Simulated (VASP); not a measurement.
# Gap, carriers and strain in GeMo, part 2 of 3

The runs below take GeMo at its given cell and follow the band edges through several levels. The cell is generated by rule, not measured, and may not be a known phase.

VASP 6.6.1, plane waves and PAW; the level of theory is named at each step.

So far. Step 3 (Bands on a dense mesh): At -20.6 GPa the cell is away from the equilibrium volume of this level: left free, it would shrink.

The structure was built from a prototype and need not be the compound's stable phase.

### Step 4. Bands with spin-orbit coupling

This step: PBE, spin-orbit coupling; plane waves and PAW (Mo_sv, Ge_d); invented cell (VASP 6.6.1).

Spin-orbit coupling can split and shift the band edges, more so for heavy elements, so the bands are solved again with spinors.

Input file INCAR:

```
SYSTEM = GeMo
PREC = Accurate
ENCUT = 410
EDIFF = 1E-06
NELM = 100
ISMEAR = 0
SIGMA = 0.02
LREAL = .FALSE.
ALGO = Normal
GGA = PE
LNONCOLLINEAR = .TRUE.
MAGMOM = 0 0 0 0 0 0
NBANDS = 40
GGA_COMPAT = .FALSE.
LASPH = .TRUE.
LSORBIT = .TRUE.
LMAXMIX = 4
LORBIT = 11
LWAVE = .FALSE.
LCHARG = .FALSE.
KPAR = 4
ISIF = 2
```

Input file POSCAR:

```
GeMo
1.0
    0.0000000000      2.7500000000      2.7500000000
    2.7500000000      0.0000000000      2.7500000000
    2.7500000000      2.7500000000      0.0000000000
Mo Ge
1 1
Direct
    0.0000000000      0.0000000000      0.0000000000
    0.5000000000      0.5000000000      0.5000000000
```

Input file KPOINTS:

```
Automatic mesh
0
Gamma
8 8 8
0 0 0
```

Input file KPOINTS_OPT:

```
Line mode
16
Line-mode
Reciprocal
  0.00000000   0.00000000   0.00000000 GAMMA
  0.50000000   0.00000000   0.50000000 X

  0.50000000   0.00000000   0.50000000 X
  0.50000000   0.25000000   0.75000000 W

  0.50000000   0.25000000   0.75000000 W
  0.37500000   0.37500000   0.75000000 K

  0.37500000   0.37500000   0.75000000 K
  0.00000000   0.00000000   0.00000000 GAMMA

  0.00000000   0.00000000   0.00000000 GAMMA
  0.50000000   0.50000000   0.50000000 L

  0.50000000   0.50000000   0.50000000 L
  0.62500000   0.25000000   0.62500000 U

  0.62500000   0.25000000   0.62500000 U
  0.50000000   0.25000000   0.75000000 W

  0.50000000   0.25000000   0.75000000 W
  0.50000000   0.50000000   0.50000000 L

  0.50000000   0.50000000   0.50000000 L
  0.37500000   0.37500000   0.75000000 K

  0.62500000   0.25000000   0.62500000 U
  0.50000000   0.00000000   0.50000000 X
```

Potentials, in the order of the species: Mo_sv and Ge_d (PBE family, release 64).

Started as:

```
mpirun -np 4 vasp_ncl
```

The log of the run:

```text
[... set-up lines as in an earlier step ...]
 entering main loop
       N       E                     dE             d eps       ncg     rms          rms(c)
DAV:   1     0.284540002313E+03    0.28454E+03   -0.12432E+04  3136   0.277E+03
DAV:   2     0.222564091086E+02   -0.26228E+03   -0.25140E+03  2416   0.759E+02
DAV:   3    -0.134798334742E+02   -0.35736E+02   -0.34678E+02  2688   0.162E+02
DAV:   4    -0.151579272366E+02   -0.16781E+01   -0.16720E+01  2664   0.395E+01
DAV:   5    -0.151920857932E+02   -0.34159E-01   -0.34133E-01  2696   0.636E+00    0.955E+00
DAV:   6    -0.142672727882E+02    0.92481E+00   -0.54289E+00  2616   0.156E+01    0.285E+00
DAV:   7    -0.140760407431E+02    0.19123E+00   -0.71060E-01  2768   0.790E+00    0.133E+00
DAV:   8    -0.140709323812E+02    0.51084E-02   -0.43647E-02  2936   0.203E+00    0.521E-01
DAV:   9    -0.140709686414E+02   -0.36260E-04   -0.18338E-03  2648   0.379E-01    0.195E-01
DAV:  10    -0.140708792025E+02    0.89439E-04   -0.25290E-04  3120   0.230E-01    0.890E-02
DAV:  11    -0.140708853115E+02   -0.61090E-05   -0.20194E-04  2944   0.217E-01    0.260E-02
DAV:  12    -0.140708866672E+02   -0.13556E-05   -0.10693E-05  2640   0.417E-02    0.567E-03
DAV:  13    -0.140708863359E+02    0.33130E-06   -0.78221E-07  1832   0.776E-03
   1 F= -.14070886E+02 E0= -.14069985E+02  d E =-.180234E-02  mag=    -0.0000     0.0000    -0.0000
 Start KPOINTS_OPT (optional k-point list driver)
k-point batch [1-29\160]
       N       E                     dE             ncg
DAV:   1    -0.357935389335E+04   -0.21826E+05     3232
DAV:   2    -0.109197276846E+05   -0.73404E+04     2504
DAV:   3    -0.118535202794E+05   -0.93379E+03     2688
DAV:   4    -0.118968147662E+05   -0.43294E+02     2512
DAV:   5    -0.118977080624E+05   -0.89330E+00     2712
DAV:   6    -0.118977316401E+05   -0.23578E-01     2568
DAV:   7    -0.118977325644E+05   -0.92429E-03     2880
DAV:   8    -0.118977326017E+05   -0.37324E-04     2376
DAV:   9    -0.118977326035E+05   -0.17772E-05     1872
DAV:  10    -0.118977326036E+05   -0.13737E-06     1328
[...]
k-point batch [146-160\160]
       N       E                     dE             ncg
DAV:   1     0.988876366373E+04   -0.15345E+05     1648
DAV:   2     0.610062934774E+04   -0.37881E+04     1328
DAV:   3     0.561620816329E+04   -0.48442E+03     1368
DAV:   4     0.559381642375E+04   -0.22392E+02     1304
DAV:   5     0.559334864899E+04   -0.46777E+00     1368
DAV:   6     0.559333632156E+04   -0.12327E-01     1352
DAV:   7     0.559333582234E+04   -0.49921E-03     1448
DAV:   8     0.559333580279E+04   -0.19551E-04     1272
DAV:   9     0.559333580184E+04   -0.94860E-06     1024
```

Wall time 73 s (4 MPI ranks of AMD EPYC 9R14 (Zen 4), shared host); peak memory 1.1 GiB.

OUTCAR, selected parts (step 4):

```text
The static configuration has the point symmetry O_h .

 Found     29 irreducible k-points:

   k-points           NKPTS =     29   k-points in BZ     NKDIM =     29   number of bands    NBANDS=     40

   NELECT =      28.0000    total number of electrons

 E-fermi :   7.1029

 k-point     1 :       0.0000    0.0000    0.0000
  band No.  band energies     occupation
    ...
     26       6.0533      1.00000
     27       6.3601      1.00000
     28       6.3601      1.00000
     29       6.3601      1.00000
     30       6.3601      1.00000
     31       9.0730      0.00000
     32       9.0730      0.00000
     33       9.4313      0.00000
     34       9.4313      0.00000
     35       9.4313      0.00000
    ...

 k-point     2 :       0.1250    0.0000    0.0000
  band No.  band energies     occupation
    ...
     26       5.8117      1.00000
     27       6.1969      1.00000
     28       6.1969      1.00000
     29       6.2567      1.00000
     30       6.2567      1.00000
     31       8.5831      0.00000
     32       8.5831      0.00000
     33       9.9361      0.00000
     34       9.9361      0.00000
     35      10.1194      0.00000
    ...

  Total       -5.3081846     -5.3081846     -5.3081846      0.0000000      0.0000000     -0.0000000
  in kB     -204.4694930   -204.4694930   -204.4694930      0.0000000      0.0000000     -0.0000000
  external PRESSURE =    -204.4694930 kB  Pullay stress =       0.0000000 kB

 POSITION                                       TOTAL-FORCE (eV/Angst)
 -----------------------------------------------------------------------------------
      0.00000      0.00000      0.00000         0.000000      0.000000      0.000000
      2.75000      2.75000      2.75000         0.000000     -0.000000     -0.000000
 -----------------------------------------------------------------------------------
    total drift:                                0.000000      0.000000      0.000000

  FREE ENERGIE OF THE ION-ELECTRON SYSTEM (eV)
  ---------------------------------------------------
  free  energy   TOTEN  =       -14.0708863359 eV

  energy  without entropy=      -14.0690839971  energy(sigma->0) =      -14.06998517

 Spin-Orbit-Coupling matrix elements
 Ion:    1  E_soc:     -0.2053339
 Ion:    2  E_soc:     -0.0207817

 total charge
# of ion       s       p       d       tot
------------------------------------------
    1        2.198   6.073   3.865  12.137
    2        1.131   1.164  10.025  12.321
--------------------------------------------------
tot          3.330   7.237  13.891  24.457

 magnetization (x)
# of ion       s       p       d       tot
------------------------------------------
    1        0.000   0.000   0.000   0.000
    2        0.000  -0.000   0.000  -0.000
--------------------------------------------------
tot          0.000  -0.000   0.000   0.000

 magnetization (y)
# of ion       s       p       d       tot
------------------------------------------
    1        0.000   0.000  -0.000  -0.000
    2       -0.000  -0.000  -0.000  -0.000
--------------------------------------------------
tot          0.000  -0.000  -0.000  -0.000

 magnetization (z)
# of ion       s       p       d       tot
------------------------------------------
    1        0.000   0.000  -0.000  -0.000
    2       -0.000   0.000   0.000   0.000
--------------------------------------------------
tot          0.000   0.000  -0.000   0.000

[... 7 parts as in an earlier step ...]

[... 5 further parts left out ...]
```

LASPH is switched on together with spin-orbit coupling, so the change from the scalar run holds both.

This step gave:

- bands: 40
- irreducible k-points: 29
- free energy (TOTEN): -14.07 eV
- energy at zero smearing: -14.07 eV
- Fermi energy: 7.103 eV
- pressure: -20.45 GPa

The spin moment in the PAW sphere vanishes on all atoms.

On-site spin-orbit energy by atom:

```csv
atom,on-site spin-orbit energy (eV)
Mo1,-0.205
Ge2,-0.021
```

The electronic bands at the labelled points (eV, zero at the Fermi level; # counts the bands kept):

```csv
point,#7,#8,#9,#10,#11,#12,#13,#14
Γ,-1.05,-1.05,-0.74,-0.74,-0.74,-0.74,1.97,1.97
0.53 of the way,-1.14,-1.14,-1.01,-1.01,-0.44,-0.44,2.03,2.03
X,-0.21,-0.21,-0.17,-0.17,0.02,0.02,0.50,0.50
0.47 of the way,-1.83,-1.83,0.25,0.25,0.53,0.53,0.67,0.67
W,-2.80,-2.80,0.53,0.53,0.67,0.67,0.75,0.75
0.53 of the way,-2.29,-2.29,0.05,0.05,0.38,0.38,0.96,0.96
K,-1.98,-1.98,-0.35,-0.35,0.31,0.31,1.04,1.04
0.53 of the way,-2.19,-2.19,-0.67,-0.67,-0.12,-0.12,1.49,1.49
Γ,-1.05,-1.05,-0.74,-0.74,-0.74,-0.74,1.97,1.97
0.47 of the way,-1.97,-1.97,-0.60,-0.60,-0.56,-0.56,0.92,0.92
L,-2.80,-2.80,0.14,0.14,0.17,0.17,0.99,0.99
0.47 of the way,-2.58,-2.58,0.06,0.06,0.16,0.16,0.85,0.85
U,-1.98,-1.98,-0.35,-0.35,0.31,0.31,1.04,1.04
0.53 of the way,-2.37,-2.37,0.14,0.14,0.40,0.40,0.93,0.93
W,-2.80,-2.80,0.53,0.53,0.67,0.67,0.75,0.75
0.53 of the way,-2.55,-2.55,0.11,0.11,0.14,0.14,0.81,0.81
L,-2.80,-2.80,0.14,0.14,0.17,0.17,0.99,0.99
0.47 of the way,-2.58,-2.58,0.06,0.06,0.16,0.16,0.85,0.85
K,-1.98,-1.98,-0.35,-0.35,0.31,0.31,1.04,1.04
jump to U,-1.98,-1.98,-0.35,-0.35,0.31,0.31,1.04,1.04
0.47 of the way,-1.27,-1.27,-0.41,-0.41,0.47,0.47,0.71,0.71
X,-0.21,-0.21,-0.17,-0.17,0.02,0.02,0.50,0.50
```

Of the projections kept (Mo, Ge), the largest for each band there; the rest of the weight can lie on other orbitals:

```csv
point,#7,#8,#9,#10,#11,#12,#13,#14
Γ,Mo 0.97,Mo 0.97,Mo 0.94,Mo 0.94,Mo 0.94,Mo 0.94,Ge 0.93,Ge 0.93
X,Ge 0.84,Ge 0.84,Mo 0.96,Mo 0.96,Ge 0.85,Ge 0.85,Mo 1.00,Mo 1.00
W,Mo 0.64,Mo 0.64,Mo 0.99,Mo 0.99,Mo 0.80,Mo 0.80,Mo 0.83,Mo 0.83
K,Mo 0.70,Mo 0.70,Mo 0.81,Mo 0.81,Mo 1.00,Mo 1.00,Mo 0.93,Mo 0.93
Γ,Mo 0.97,Mo 0.97,Mo 0.94,Mo 0.94,Mo 0.94,Mo 0.94,Ge 0.93,Ge 0.93
L,Mo 0.74,Mo 0.74,Mo 0.99,Mo 0.99,Mo 0.99,Mo 0.99,Mo 0.94,Mo 0.94
```

### Step 5. Orbitals for bands with HSE06, ENCUT 410

This step: PBE; plane waves and PAW (Mo_sv, Ge_d); invented cell (VASP 6.6.1).

The hybrid starts from PBE orbitals, which saves many expensive cycles.

Input file INCAR:

```
SYSTEM = GeMo
PREC = Accurate
ENCUT = 410
EDIFF = 1E-05
NELM = 100
ISMEAR = 0
SIGMA = 0.02
LREAL = .FALSE.
ALGO = Normal
GGA = PE
NBANDS = 20
LORBIT = 11
LWAVE = .TRUE.
LCHARG = .FALSE.
KPAR = 4
```

POSCAR is that of step 4.

Input file KPOINTS:

```
Automatic mesh
0
Gamma
4 4 4
0 0 0
```

Started as:

```
mpirun -np 4 vasp_std
```

The log of the run:

```text
[... set-up lines as in an earlier step ...]
 entering main loop
       N       E                     dE             d eps       ncg     rms          rms(c)
DAV:   1     0.216406837023E+03    0.21641E+03   -0.13034E+04   352   0.271E+03
DAV:   2     0.411711950033E+01   -0.21229E+03   -0.20645E+03   336   0.572E+02
DAV:   3    -0.146906733064E+02   -0.18808E+02   -0.18320E+02   368   0.119E+02
DAV:   4    -0.151623601602E+02   -0.47169E+00   -0.47076E+00   348   0.196E+01
DAV:   5    -0.151698113728E+02   -0.74512E-02   -0.74501E-02   368   0.280E+00    0.932E+00
DAV:   6    -0.142164727542E+02    0.95334E+00   -0.69347E+00   356   0.154E+01    0.278E+00
DAV:   7    -0.140131251861E+02    0.20335E+00   -0.90481E-01   396   0.774E+00    0.122E+00
DAV:   8    -0.140080563005E+02    0.50689E-02   -0.51144E-02   352   0.236E+00    0.320E-01
DAV:   9    -0.140076114809E+02    0.44482E-03   -0.30985E-03   408   0.593E-01    0.116E-01
DAV:  10    -0.140075673945E+02    0.44086E-04   -0.96933E-04   404   0.374E-01    0.494E-02
DAV:  11    -0.140075412027E+02    0.26192E-04   -0.16077E-04   400   0.110E-01    0.155E-02
DAV:  12    -0.140075409262E+02    0.27643E-06   -0.68551E-06   196   0.294E-02
   1 F= -.14007541E+02 E0= -.14007294E+02  d E =-.494460E-03
 writing wavefunctions
```

Wall time 2.2 s (4 MPI ranks); peak memory 0.49 GiB; 6.5 s of CPU time.

From OUTCAR (step 5):

```text
   k-points           NKPTS =      8   k-points in BZ     NKDIM =      8   number of bands    NBANDS=     20

   NELECT =      28.0000    total number of electrons

 E-fermi :   6.9546

 k-point     1 :       0.0000    0.0000    0.0000
  band No.  band energies     occupation
    ...
     11       5.9979      2.00000
     12       5.9979      2.00000
     13       5.9979      2.00000
     14       6.3613      2.00000
     15       6.3613      2.00000
     16       9.2959      0.00000
     17       9.2959      0.00000
     18       9.2959      0.00000
     19      13.1707      0.00000
     20      15.6562      0.00000

  Total       -5.3950010     -5.3950010     -5.3950010      0.0000000      0.0000000     -0.0000000
  in kB     -207.8136319   -207.8136319   -207.8136319      0.0000000      0.0000000     -0.0000000
  external PRESSURE =    -207.8136319 kB  Pullay stress =       0.0000000 kB

 POSITION                                       TOTAL-FORCE (eV/Angst)
 -----------------------------------------------------------------------------------
      0.00000      0.00000      0.00000        -0.000000      0.000000     -0.000000
      2.75000      2.75000      2.75000         0.000000     -0.000000      0.000000
 -----------------------------------------------------------------------------------
    total drift:                                0.000000      0.000000      0.000000

  FREE ENERGIE OF THE ION-ELECTRON SYSTEM (eV)
  ---------------------------------------------------
  free  energy   TOTEN  =       -14.0075409262 eV

  energy  without entropy=      -14.0070464659  energy(sigma->0) =      -14.00729370

[... 6 parts as in an earlier step ...]

[... 10 further parts left out ...]
```

Numbers from this step:

```yaml
scf_cycles: 12
bands: 20
irreducible_k_points: 8
free_energy_toten: -14.01 eV
energy_at_zero_smearing: -14.01 eV
fermi_energy: 6.955 eV
pressure: -20.78 GPa
```

The run ends at a pressure of -20.78 GPa.

### Step 6. Bands with HSE06, ENCUT 410

This step: HSE06; plane waves and PAW (Mo_sv, Ge_d); invented cell (VASP 6.6.1).

A quarter of screened exact exchange corrects much of the semilocal gap error; its cost forces a coarser mesh.

Input file INCAR:

```
SYSTEM = GeMo
PREC = Accurate
ENCUT = 410
EDIFF = 1E-06
NELM = 100
ISMEAR = 0
SIGMA = 0.02
LREAL = .FALSE.
ALGO = Normal
LHFCALC = .TRUE.
AEXX = 0.25
GGA = PE
HFSCREEN = 0.2
LASPH = .TRUE.
NBANDS = 20
PRECFOCK = Fast
LORBIT = 11
LWAVE = .FALSE.
LCHARG = .FALSE.
KPAR = 4
ISIF = 2
```

POSCAR is that of step 5.

KPOINTS is that of step 5.

KPOINTS_OPT, as its differences from that of step 4:

```diff
@@ -1,3 +1,3 @@
 Line mode
-16
+8
 Line-mode
```

The WAVECAR or CHGCAR of an earlier step is read.

Started as:

```
mpirun -np 4 vasp_std
```

The log of the run:

```text
[banner, memory and clock lines left out]
running    4 mpi-ranks, on    1 nodes
[...]
LDA part: xc-table for (Slater+PW92), standard interpolation
 found WAVECAR, reading the header
 POSCAR, INCAR and KPOINTS ok, starting setup
[...]
reading WAVECAR
 the WAVECAR file was read successfully
 initial charge from wavefunction
 entering main loop
       N       E                     dE             d eps       ncg     rms          rms(c)
DAV:   1    -0.163881952968E+02   -0.16388E+02   -0.76618E-01   404   0.116E+01    0.157E+00
DAV:   2    -0.163445967104E+02    0.43599E-01   -0.30060E-01   384   0.495E+00    0.878E-01
DAV:   3    -0.163576499857E+02   -0.13053E-01   -0.20606E-02   364   0.149E+00    0.474E-01
DAV:   4    -0.163560466834E+02    0.16033E-02   -0.23154E-02   328   0.837E-01    0.329E-01
[...]
DAV:   9    -0.163564263163E+02    0.32609E-05   -0.61234E-06   364   0.300E-02    0.192E-02
DAV:  10    -0.163564250309E+02    0.12854E-05   -0.26572E-06   276   0.140E-02    0.108E-02
DAV:  11    -0.163564248234E+02    0.20743E-06   -0.19591E-07   192   0.499E-03
   1 F= -.16356425E+02 E0= -.16355745E+02  d E =-.135867E-02
 Start KPOINTS_OPT (optional k-point list driver)
k-point batch [1-8\80]
       N       E                     dE             ncg
DAV:   1    -0.156859719082E+04   -0.52838E+04      368
DAV:   2    -0.361702687612E+04   -0.20484E+04      336
DAV:   3    -0.380288047718E+04   -0.18585E+03      344
DAV:   4    -0.381063490365E+04   -0.77544E+01      356
DAV:   5    -0.381076418482E+04   -0.12928E+00      352
DAV:   6    -0.381076710793E+04   -0.29231E-02      364
DAV:   7    -0.381076720020E+04   -0.92270E-04      360
DAV:   8    -0.381076720328E+04   -0.30804E-05      312
DAV:   9    -0.381076720341E+04   -0.13185E-06      212
k-point batch [9-16\80]
|                     _     ____    _    _    _____     _                     |
|                    | |   |  _ \  | |  | |  / ____|   | |                    |
|                    | |   | |_) | | |  | | | |  __    | |                    |
|                    |_|   |  _ <  | |  | | | | |_ |   |_|                    |
|                     _    | |_) | | |__| | | |__| |    _                     |
|                    (_)   |____/   \____/   \_____|   (_)                    |
|                                                                             |
|                                                                             |
|     internal error in CHECK_GEN_LAYOUT: G-vectors changed at ik:13 old:     |
|     776 new: 773                                                            |
|                                                                             |
|     If you are not a developer, you should not encounter this problem.      |
|     Please submit a bug report.                                             |
|                                                                             |

|                     _     ____    _    _    _____     _                     |
|                    | |   |  _ \  | |  | |  / ____|   | |                    |
|                    | |   | |_) | | |  | | | |  __    | |                    |
|                    |_|   |  _ <  | |  | | | | |_ |   |_|                    |
|                     _    | |_) | | |__| | | |__| |    _                     |
|                    (_)   |____/   \____/   \_____|   (_)                    |
|                                                                             |
|                                                                             |
|     internal error in CHECK_GEN_LAYOUT: G-vectors changed at ik:13 old:     |
|     776 new: 773                                                            |
|                                                                             |
|     If you are not a developer, you should not encounter this problem.      |
|     Please submit a bug report.                                             |
|                                                                             |

|                     _     ____    _    _    _____     _                     |
|                    | |   |  _ \  | |  | |  / ____|   | |                    |
|                    | |   | |_) | | |  | | | |  __    | |                    |
|                    |_|   |  _ <  | |  | | | | |_ |   |_|                    |
|                     _    | |_) | | |__| | | |__| |    _                     |
|                    (_)   |____/   \____/   \_____|   (_)                    |
|                                                                             |
|                                                                             |
|     internal error in CHECK_GEN_LAYOUT: G-vectors changed at ik:13 old:     |
|     776 new: 773                                                            |
|                                                                             |
|     If you are not a developer, you should not encounter this problem.      |
|     Please submit a bug report.                                             |
|                                                                             |

|                     _     ____    _    _    _____     _                     |
|                    | |   |  _ \  | |  | |  / ____|   | |                    |
|                    | |   | |_) | | |  | | | |  __    | |                    |
|                    |_|   |  _ <  | |  | | | | |_ |   |_|                    |
|                     _    | |_) | | |__| | | |__| |    _                     |
|                    (_)   |____/   \____/   \_____|   (_)                    |
|                                                                             |
|                                                                             |
|     internal error in CHECK_GEN_LAYOUT: G-vectors changed at ik:13 old:     |
|     776 new: 773                                                            |
|                                                                             |
|     If you are not a developer, you should not encounter this problem.      |
|     Please submit a bug report.                                             |
|                                                                             |

1
1
1
1
```

Run time: 86 s. Hardware: 4 MPI ranks.

The run ended with an error.

VASP's message: “internal error in CHECK_GEN_LAYOUT: G-vectors changed at ik:13 old: 776 new: 773”. No number of this run is used.

(Continued in part 3 of 3.)

[Lines on the potential files, build, host, timing and source positions are cut from VASP's logs without a mark.]

[Logs are printed without paths, hosts, clocks, repeated set-up lines and the standing remarks that a program may print on its own settings, such as how far it seeks lower states.]

[Hosts, paths, dates, database ids (printed as entryN), source tags and the programs' standing remarks are cut or masked in the printed files.]

[In band tables of VASP the shares of atoms and orbitals are scaled to a sum of 1 inside the atoms' spheres.]
